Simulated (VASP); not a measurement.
Level of theory: PBE GGA, VASP's PBE PAW potentials (set 64) (plane waves; VASP 6.6.1).

VASP ran on this input.

### POSCAR
```
Sb in layer 5 of a Ge(100) film
1
    8.1458700000     0.0000000000     0.0000000000
    0.0000000000     8.1458700000     0.0000000000
    0.0000000000     0.0000000000    31.3220000000
Ge Sb H
43 1 16
Direct
  0.0005135825   0.0006319752   0.2696295291
  0.2501952100   0.0003200950   0.3145545317
  0.2500349125   0.2498464417   0.3605298300
  0.0008249948   0.2500137697   0.4063907479
  0.9965834489   0.9991465191   0.4523771338
  0.2502243662   0.9861757680   0.4970360924
  0.9848947915   0.2500179815   0.5959625710
  0.9986008601   0.9961672517   0.6400900396
  0.2496498089   0.9999890779   0.6854517000
  0.2498751041   0.2501618524   0.7301142835
  0.0003496150   0.4991923237   0.2696761432
  0.2501912216   0.4993302134   0.3145612300
  0.2500172001   0.7496988478   0.3604559556
  0.9988951506   0.7499927414   0.4059985170
  0.9962705370   0.5011723031   0.4524112489
  0.2500929330   0.5154993272   0.4969996659
  0.2500024109   0.7511110350   0.5477317821
  0.9979606087   0.7498516326   0.5929504554
  0.9987551347   0.5035696679   0.6401172072
  0.2498589331   0.4998209485   0.6854850382
  0.2501099351   0.7501008433   0.7302728360
  0.4997955513   0.0006593107   0.2696104345
  0.7500585847   0.0011427116   0.3141950725
  0.7496047081   0.2498723406   0.3604686326
  0.4989891511   0.2499624726   0.4063988629
  0.5032277322   0.9989031208   0.4523435860
  0.7499048614   0.9978736136   0.4995557386
  0.7493386896   0.2499527652   0.5448564519
  0.5164470628   0.2499174596   0.5962586542
  0.5013146159   0.9951654689   0.6402220086
  0.7502497058   0.9974270885   0.6864043544
  0.7499555399   0.2499898973   0.7303623208
  0.4999162146   0.4992420708   0.2696705961
  0.7501090039   0.4985828243   0.3143070784
  0.7502356923   0.7501477418   0.3596213152
  0.5010469824   0.7500761138   0.4059891644
  0.5032013642   0.5012589802   0.4523765065
  0.7498243102   0.5020156945   0.4995134950
  0.7500951283   0.7499079406   0.5462555520
  0.5021657091   0.7501162665   0.5928957310
  0.5013489167   0.5045368672   0.6401446123
  0.7502153403   0.5027849446   0.6864269377
  0.7505827886   0.7502018980   0.7322023353
  0.2516477598   0.2525184677   0.5469661663
  0.0002199089   0.1517671527   0.2398095150
  0.9996405326   0.8484371965   0.2400456401
  0.4009479223   0.2498528125   0.7602884041
  0.0990510696   0.2499330376   0.7602833566
  0.9996096445   0.6512617511   0.2400748533
  0.0001492505   0.3480064019   0.2398067020
  0.4010031332   0.7498809289   0.7604121820
  0.0991073038   0.7498229424   0.7604493066
  0.4997557678   0.1518904990   0.2397691334
  0.5003320807   0.8484140703   0.2400312637
  0.9012978585   0.2499492387   0.7605067525
  0.5986787181   0.2499080436   0.7605067357
  0.5003706917   0.6512882742   0.2400624094
  0.4998341356   0.3478982897   0.2397734372
  0.9022001306   0.7500291989   0.7618947523
  0.5983086794   0.7500484861   0.7617204102
```

### INCAR
```
NUPDOWN = 1
LDIPOL = .TRUE.
LASPH = .TRUE.   # aspherical one-centre terms
LREAL = Auto
MAGMOM = 60*0.0167
IDIPOL = 3
EDIFF = 1E-6
LORBIT = 11   # lm-projected
DIPOL = 0.5 0.5 0.5
ALGO = Normal
LVHAR = .TRUE.
PREC = Normal
ISMEAR = 0
NELM = 100
GGA = PE   # PBE
ISPIN = 2
NELMIN = 4
SIGMA = 0.05   # width (eV)
ENCUT = 450   # plane-wave cut-off (eV)
SYSTEM = Sb in layer 5 of a Ge(100) film
LCHARG = .FALSE.
LWAVE = .FALSE.
SYMPREC = 1E-4
LMAXMIX = 4   # l cut-off of mixed one-centre charges
```

### KPOINTS
```
Automatic mesh
0
Gamma
3 3 1
0 0 0
```

POTCAR, in this order: Ge Sb H (PBE.64 set). Program: vasp_std. Read from the step before: WAVECAR.

Output of the run:

File OUTCAR:
```
 ion  position               nearest neighbor table
   1  0.001  0.001  0.270-  45 1.55  46 1.55  23 2.47   2 2.47
   2  0.250  0.000  0.315-  22 2.47   1 2.47   3 2.49  13 2.50
   3  0.250  0.250  0.361-  25 2.49   4 2.49  12 2.49   2 2.49
   4  0.001  0.250  0.406-   3 2.49   5 2.50  24 2.50  15 2.50
   5  0.997  0.999  0.452-  27 2.49  14 2.50   6 2.50   4 2.50
   6  0.250  0.986  0.497-  17 2.49  26 2.49   5 2.50  44 2.67
   7  0.985  0.250  0.596-  19 2.49   8 2.49  28 2.50  44 2.66
   8  0.999  0.996  0.640-  31 2.49   7 2.49   9 2.49  18 2.49
   9  0.250  1.000  0.685-  10 2.47  21 2.47   8 2.49  30 2.49
  10  0.250  0.250  0.730-  48 1.55  47 1.55  20 2.47   9 2.47
  11  0.000  0.499  0.270-  50 1.55  49 1.55  34 2.47  12 2.47
  12  0.250  0.499  0.315-  33 2.47  11 2.47   3 2.49  13 2.50
  13  0.250  0.750  0.360-  36 2.49  14 2.49  12 2.50   2 2.50
  14  0.999  0.750  0.406-  35 2.49  13 2.49  15 2.49   5 2.50
  15  0.996  0.501  0.452-  38 2.49  14 2.49  16 2.50   4 2.50
  16  0.250  0.515  0.497-  17 2.49  37 2.49  15 2.50  44 2.65
  17  0.250  0.751  0.548-   6 2.49  16 2.49  40 2.49  18 2.49
  18  0.998  0.750  0.593-   8 2.49  19 2.49  39 2.49  17 2.49
  19  0.999  0.504  0.640-   7 2.49  42 2.49  20 2.49  18 2.49
  20  0.250  0.500  0.685-  10 2.47  21 2.47  19 2.49  41 2.49
  21  0.250  0.750  0.730-  51 1.55  52 1.55   9 2.47  20 2.47
  22  0.500  0.001  0.270-  53 1.55  54 1.55  23 2.47   2 2.47
  23  0.750  0.001  0.314-  22 2.47   1 2.47  35 2.49  24 2.49
  24  0.750  0.250  0.360-  34 2.49  23 2.49  25 2.50   4 2.50
  25  0.499  0.250  0.406-   3 2.49  24 2.50  26 2.50  37 2.50
  26  0.503  0.999  0.452-  36 2.49   6 2.49  27 2.49  25 2.50
  27  0.750  0.998  0.500-  39 2.49   5 2.49  26 2.49  28 2.50
  28  0.749  0.250  0.545-  29 2.49  27 2.50  38 2.50   7 2.50
  29  0.516  0.250  0.596-  28 2.49  41 2.49  30 2.49  44 2.65
  30  0.501  0.995  0.640-  40 2.49  31 2.49   9 2.49  29 2.49
  31  0.750  0.997  0.686-  43 2.47  32 2.48   8 2.49  30 2.49
  32  0.750  0.250  0.730-  56 1.55  55 1.55  31 2.48  42 2.48
  33  0.500  0.499  0.270-  57 1.55  58 1.55  34 2.47  12 2.47
  34  0.750  0.499  0.314-  33 2.47  11 2.47  24 2.49  35 2.49
  35  0.750  0.750  0.360-  23 2.49  14 2.49  34 2.49  36 2.50
  36  0.501  0.750  0.406-  13 2.49  26 2.49  37 2.49  35 2.50
  37  0.503  0.501  0.452-  38 2.49  16 2.49  36 2.49  25 2.50
  38  0.750  0.502  0.500-  15 2.49  37 2.49  39 2.49  28 2.50
  39  0.750  0.750  0.546-  40 2.49  18 2.49  27 2.49  38 2.49
...
```

File OSZICAR:
```
       N       E                     dE             d eps       ncg     rms          rms(c)
DAV:   1    -0.245244327515E+03   -0.24524E+03   -0.35313E-03  3864   0.440E-01    0.709E-02
DAV:   2    -0.245244473837E+03   -0.14632E-03   -0.12845E-02  4176   0.840E-01    0.887E-02
DAV:   3    -0.245241862066E+03    0.26118E-02   -0.29538E-03  3752   0.431E-01    0.855E-03
DAV:   4    -0.245241875641E+03   -0.13574E-04   -0.17332E-04  3344   0.230E-02    0.550E-03
DAV:   5    -0.245241876214E+03   -0.57279E-06   -0.12804E-05  3184   0.715E-03    0.338E-03
DAV:   6    -0.245241876597E+03   -0.38305E-06   -0.59342E-07  1968   0.168E-03
   1 F= -.24524188E+03 E0= -.24524030E+03  d E =-.314677E-02  mag=     1.0000
```

File OUTCAR:
```
------------------------ aborting loop because EDIFF is reached ----------------------------------------
  FORCE on cell =-STRESS in cart. coord.  units (eV):
  Direction    XX          YY          ZZ          XY          YZ          ZX
  --------------------------------------------------------------------------------------
  Total       17.1571783     17.5094919      2.9080802     -0.0512577     -0.2555816     -0.0583950
  in kB       13.2261064     13.4976975      2.2417776     -0.0395135     -0.1970224     -0.0450154
  external PRESSURE =       9.6551938 kB  Pullay stress =       0.0000000 kB
  volume of cell :     2078.38
      direct lattice vectors                 reciprocal lattice vectors
     8.145870000  0.000000000  0.000000000     0.122761596  0.000000000  0.000000000
     0.000000000  8.145870000  0.000000000     0.000000000  0.122761596  0.000000000
     0.000000000  0.000000000 31.322000000     0.000000000  0.000000000  0.031926441
 POSITION                                       TOTAL-FORCE (eV/Angst)
 -----------------------------------------------------------------------------------
      0.00418      0.00515      8.44534        -0.024574     -0.044701      0.058301
      2.03806      0.00261      9.85248        -0.003597     -0.031813     -0.018355
      2.03675      2.03522     11.29252        -0.005279     -0.004440     -0.055019
      0.00672      2.03658     12.72897        -0.044109      0.009250      0.066777
      8.11804      8.13892     14.16936         0.023737      0.004108     -0.019554
      2.03830      8.03326     15.56816        -0.005881     -0.025716     -0.022677
      8.02282      2.03661     18.66674        -0.093235      0.004236     -0.016314
      8.13447      8.11465     20.04890         0.005577     -0.009485      0.028657
      2.03361      8.14578     21.46972         0.013726      0.000188      0.031538
      2.03545      2.03779     22.86864         0.029263     -0.027461      0.005171
      0.00285      4.06636      8.44680        -0.020148      0.016950      0.047249
      2.03803      4.06748      9.85269        -0.004727      0.020483     -0.028367
      2.03661      6.10695     11.29020         0.002591      0.012413     -0.035990
      8.13687      6.10934     12.71669        -0.011078      0.011109      0.012735
      8.11549      4.08248     14.17043         0.037368     -0.019375     -0.040313
      2.03722      4.19919     15.56702        -0.010437      0.123173     -0.084375
      2.03649      6.11845     17.15605         0.003337     -0.028502     -0.045680
      8.12926      6.10819     18.57239         0.004287      0.012236     -0.011592
      8.13573      4.10201     20.04975        -0.008680      0.012253      0.043078
      2.03532      4.07148     21.47076         0.014675      0.034863      0.020663
      2.03736      6.11022     22.87361        -0.016825     -0.009064     -0.068452
      4.07127      0.00537      8.44474         0.017236     -0.048141      0.050209
      6.10988      0.00931      9.84122         0.002207     -0.020349      0.025161
      6.10618      2.03543     11.29060         0.035639     -0.002992      0.047292
      4.06470      2.03616     12.72923         0.027545      0.010037      0.090226
      4.09923      8.13693     14.16831        -0.002868      0.004287     -0.018657
      6.10863      8.12855     15.64708        -0.007219     -0.042463     -0.019529
      6.10402      2.03608     17.06599         0.064881      0.013943      0.042299
      4.20691      2.03580     18.67601         0.069376     -0.001149      0.077097
      4.08364      8.10649     20.05303        -0.012640      0.048858      0.041782
      6.11144      8.12491     21.49956        -0.012406      0.027606      0.051655
      6.10904      2.03639     22.87641         0.004075      0.010867     -0.033744
      4.07225      4.06676      8.44662         0.010680      0.016982      0.030274
      6.11029      4.06139      9.84473        -0.003407      0.051365      0.009719
      6.11132      6.11061     11.26406        -0.015976     -0.010973      0.048785
      4.08146      6.11002     12.71639         0.034542     -0.006217     -0.014031
      4.09901      4.08319     14.16934        -0.007919     -0.014229     -0.033527
      6.10797      4.08935     15.64576        -0.017027      0.040247      0.006543
      6.11018      6.10865     17.10982         0.006670     -0.001096      0.034152
      4.09058      6.11035     18.57068         0.003310     -0.013605     -0.028368
      4.08392      4.10989     20.05061        -0.008037     -0.024917      0.060710
      6.11116      4.09562     21.50026        -0.013040     -0.041818      0.031168
      6.11415      6.11105     22.93404        -0.024530     -0.017906     -0.151027
      2.04989      2.05698     17.13207        -0.071502     -0.131727     -0.017605
      0.00179      1.23628      7.51131         0.012615      0.041643     -0.094042
      8.14294      6.91126      7.51871         0.009887     -0.020146     -0.064746
      3.26607      2.03527     23.81375         0.004702      0.002871      0.020928
      0.80686      2.03592     23.81360        -0.022788      0.003543      0.036096
      8.14269      5.30509      7.51962         0.008438      0.031368     -0.067749
      0.00122      2.83481      7.51123         0.011442     -0.023374     -0.080777
      3.26652      6.10843     23.81763         0.024700      0.004090      0.042436
      0.80732      6.10796     23.81879         0.000919      0.003085      0.033848
      4.07095      1.23728      7.51005        -0.007608      0.029636     -0.084156
      4.07564      6.91107      7.51826        -0.006088     -0.017008     -0.063603
      7.34186      2.03605     23.82059        -0.016491      0.000961      0.030427
      4.87676      2.03572     23.82059         0.013640      0.001050      0.033259
      4.07595      5.30531      7.51923        -0.004959      0.031845     -0.068761
      4.07158      2.83393      7.51018        -0.006659     -0.004968     -0.066654
      7.34920      6.10964     23.86407         0.044575      0.003908      0.102074
      4.87374      6.10980     23.85861        -0.031905      0.004183      0.093352
 -----------------------------------------------------------------------------------
    total drift:                               -0.088408     -0.111958     -0.505941
  FREE ENERGIE OF THE ION-ELECTRON SYSTEM (eV)
  ---------------------------------------------------
  free  energy   TOTEN  =      -245.2418765966 eV

  energy  without entropy=     -245.2387298226  energy(sigma->0) =     -245.24030321

 total charge

# of ion       s       p       d       tot
------------------------------------------
    1        1.104   1.372   0.082   2.557
    2        1.124   1.237   0.054   2.415
    3        1.131   1.217   0.056   2.404
    4        1.135   1.204   0.054   2.394
    5        1.140   1.202   0.055   2.397
    6        1.155   1.182   0.054   2.391
    7        1.147   1.191   0.055   2.393
    8        1.135   1.213   0.056   2.403
    9        1.124   1.238   0.054   2.416
   10        1.104   1.369   0.081   2.554
   11        1.104   1.371   0.082   2.557
   12        1.124   1.238   0.054   2.415
   13        1.133   1.209   0.055   2.397
   14        1.135   1.208   0.055   2.399
   15        1.140   1.202   0.055   2.397
   16        1.155   1.185   0.055   2.395
   17        1.141   1.206   0.056   2.402
   18        1.137   1.208   0.055   2.400
   19        1.135   1.213   0.056   2.403
   20        1.124   1.238   0.054   2.417
   21        1.104   1.368   0.081   2.553
   22        1.104   1.371   0.082   2.557
   23        1.123   1.240   0.054   2.418
   24        1.133   1.210   0.055   2.398
...
```
(Selected blocks of OUTCAR.)

**OUTCAR**
```
 val. band max:        0.2787166575   @ k =   0.0000   0.3333   0.0000

 cond. band min:      -0.1071295575   @ k =   0.0000   0.0000   0.0000


 Fermi energy:         0.3234025646

 spin component 1

 k-point     1 :       0.0000    0.0000    0.0000
  band No.  band energies     occupation
      1     -12.5980      1.00000
      2     -12.2293      1.00000
      3     -11.8136      1.00000
      4     -11.2272      1.00000
      5     -11.0315      1.00000
      6     -10.9040      1.00000
      7     -10.8557      1.00000
      8     -10.8386      1.00000
      9     -10.8296      1.00000
     10     -10.7679      1.00000
     11     -10.7096      1.00000
     12     -10.6952      1.00000
     13     -10.6622      1.00000
     14     -10.6209      1.00000
     15     -10.3796      1.00000
     16     -10.0929      1.00000
     17      -9.9839      1.00000
     18      -9.4831      1.00000
     19      -9.2509      1.00000
     20      -9.1785      1.00000
     21      -9.1335      1.00000
     22      -9.0152      1.00000
     23      -8.9674      1.00000
     24      -8.9562      1.00000
     25      -8.8948      1.00000
     26      -8.8699      1.00000
     27      -8.8211      1.00000
     28      -8.7888      1.00000
     29      -8.7571      1.00000
     30      -8.3614      1.00000
     31      -7.7135      1.00000
     32      -7.5170      1.00000
     33      -7.5096      1.00000
     34      -7.4762      1.00000
     35      -7.2506      1.00000
     36      -7.2133      1.00000
     37      -7.1698      1.00000
     38      -7.0634      1.00000
     39      -7.0406      1.00000
     40      -6.8759      1.00000
     41      -6.8731      1.00000
     42      -6.0421      1.00000
     43      -5.9482      1.00000
     44      -5.8861      1.00000
     45      -5.8433      1.00000
     46      -5.8072      1.00000
     47      -4.7073      1.00000
     48      -4.5542      1.00000
     49      -4.4317      1.00000
...
```

This is a single-point run with converged electrons, at a geometry that is not fully relaxed: forces of up to 0.15 eV/Å remain. The total moment of 1 μB is set by NUPDOWN, not found by the run.  Unless said otherwise, spin-orbit coupling is left out, though it shifts the bands of the heavy elements here.

The cell is a thin slab with vacuum, built from Ge (diamond).
